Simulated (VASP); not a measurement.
All values below come from PBE GGA, VASP's PBE PAW potentials (set 64) (plane waves; VASP).

Input for VASP

### KPOINTS
```
kpoints
0
G
  12 12 12
0 0 0
```

INCAR:
```
! general
SYSTEM   =  Pb
PREC     =  Accurate
ENCUT    =  480
LREAL    =  .FALSE.
LASPH    =  .TRUE.

! electronic loop
EDIFF    =  1E-7
NELM     =  100
ALGO     =  Normal
LMAXMIX  =  4

! smearing
ISMEAR   =  1
SIGMA    =  0.1

! functional
GGA      =  PE

! ions
ISIF     =  2

! output
LWAVE    =  .FALSE.
LCHARG   =  .FALSE.
```

File POSCAR:
```
Pb
1
    0.0000000000     2.4631718334     2.5134406464
    2.4631718334     0.0000000000     2.5134406464
    2.4631718334     2.4631718334     0.0000000000
Pb
1
Direct
  1.0000000000   0.0000000000   0.0000000000
```

POTCAR, in this order: Pb_d (PBE.64 set). Program: vasp_std.

Output

**OUTCAR**
```
 ion  position               nearest neighbor table
   1  0.000  0.000  0.000-
  LATTYP: Found a body centered tetragonal cell.
 ALAT       =     3.4834510132
 C/A-ratio  =     1.4430750637
 Subroutine PRICEL returns:
 Original cell was already a primitive cell.
 Subroutine GETGRP returns: Found 16 space group operations
The static configuration has the point symmetry D_4h.
The dynamic configuration has the point symmetry D_4h.
 Subroutine INISYM returns: Found 16 space group operations
 Subroutine IBZKPT returns following result:
 Found    163 irreducible k-points:

 Following reciprocal coordinates:
            Coordinates               Weight
  0.000000  0.000000  0.000000      1.000000
  0.083333 -0.000000  0.000000      8.000000
  0.166667  0.000000  0.000000      8.000000
  0.250000  0.000000  0.000000      8.000000
  0.333333 -0.000000  0.000000      8.000000
  0.416667 -0.000000  0.000000      8.000000
  0.500000  0.000000  0.000000      4.000000
  0.083333  0.083333  0.000000      2.000000
  0.166667  0.083333  0.000000      8.000000
  0.250000  0.083333  0.000000      8.000000
  0.333333  0.083333  0.000000      8.000000
  0.416667  0.083333  0.000000      8.000000
  0.500000  0.083333  0.000000      8.000000
 -0.416667  0.083333  0.000000      8.000000
 -0.333333  0.083333  0.000000      8.000000
 -0.250000  0.083333  0.000000      8.000000
 -0.166667  0.083333  0.000000      8.000000
 -0.083333  0.083333  0.000000      4.000000
  0.166667  0.166667  0.000000      2.000000
  0.250000  0.166667  0.000000      8.000000
  0.333333  0.166667  0.000000      8.000000
  0.416667  0.166667  0.000000      8.000000
  0.500000  0.166667  0.000000      8.000000
 -0.416667  0.166667  0.000000      8.000000
...
```

**OSZICAR**
```
       N       E                     dE             d eps       ncg     rms          rms(c)
DAV:   1     0.982086947663E+02    0.98209E+02   -0.70041E+03  3619   0.139E+03
DAV:   2     0.817445137099E+00   -0.97391E+02   -0.95571E+02  3682   0.313E+02
DAV:   3    -0.344922631531E+01   -0.42667E+01   -0.42398E+01  4208   0.776E+01
DAV:   4    -0.354679759876E+01   -0.97571E-01   -0.97377E-01  4285   0.130E+01
DAV:   5    -0.355120985964E+01   -0.44123E-02   -0.44119E-02  4499   0.246E+00    0.519E-01
DAV:   6    -0.354234792701E+01    0.88619E-02   -0.14409E-02  4394   0.230E+00    0.258E-01
DAV:   7    -0.354023822226E+01    0.21097E-02   -0.63605E-03  4240   0.145E+00    0.863E-02
DAV:   8    -0.354018661804E+01    0.51604E-04   -0.38986E-04  4225   0.378E-01    0.105E-02
DAV:   9    -0.354018218197E+01    0.44361E-05   -0.11660E-05  4577   0.656E-02    0.510E-03
DAV:  10    -0.354018078684E+01    0.13951E-05   -0.11685E-06  3928   0.127E-02    0.356E-04
DAV:  11    -0.354018079299E+01   -0.61455E-08   -0.42698E-08  2300   0.347E-03
   1 F= -.35401808E+01 E0= -.35396815E+01  d E =-.149785E-02
```

**OUTCAR**
```
------------------------ aborting loop because EDIFF is reached ----------------------------------------
  FORCE on cell =-STRESS in cart. coord.  units (eV):
  Direction    XX          YY          ZZ          XY          YZ          ZX
  --------------------------------------------------------------------------------------
  Total        0.4116815      0.4116815      0.5076901      0.0000000      0.0000000      0.0000000
  in kB       21.6263813     21.6263813     26.6698914      0.0000000      0.0000000      0.0000000
  external PRESSURE =      23.3075513 kB  Pullay stress =       0.0000000 kB
  volume of cell :       30.50
      direct lattice vectors                 reciprocal lattice vectors
     0.000000000  2.463171833  2.513440646    -0.202990304  0.202990304  0.198930498
     2.463171833  0.000000000  2.513440646     0.202990304 -0.202990304  0.198930498
     2.463171833  2.463171833  0.000000000     0.202990304  0.202990304 -0.198930498
 POSITION                                       TOTAL-FORCE (eV/Angst)
 -----------------------------------------------------------------------------------
      0.00000      0.00000      0.00000         0.000000     -0.000000      0.000000
 -----------------------------------------------------------------------------------
    total drift:                               -0.000000     -0.000000     -0.000000
  FREE ENERGIE OF THE ION-ELECTRON SYSTEM (eV)
  ---------------------------------------------------
  free  energy   TOTEN  =        -3.5401807930 eV

  energy  without entropy=       -3.5386829470  energy(sigma->0) =       -3.53968151
```
(Selected blocks of OUTCAR.)

The compound is Pb in the fcc structure. This cell was strained or had an atom moved on purpose.
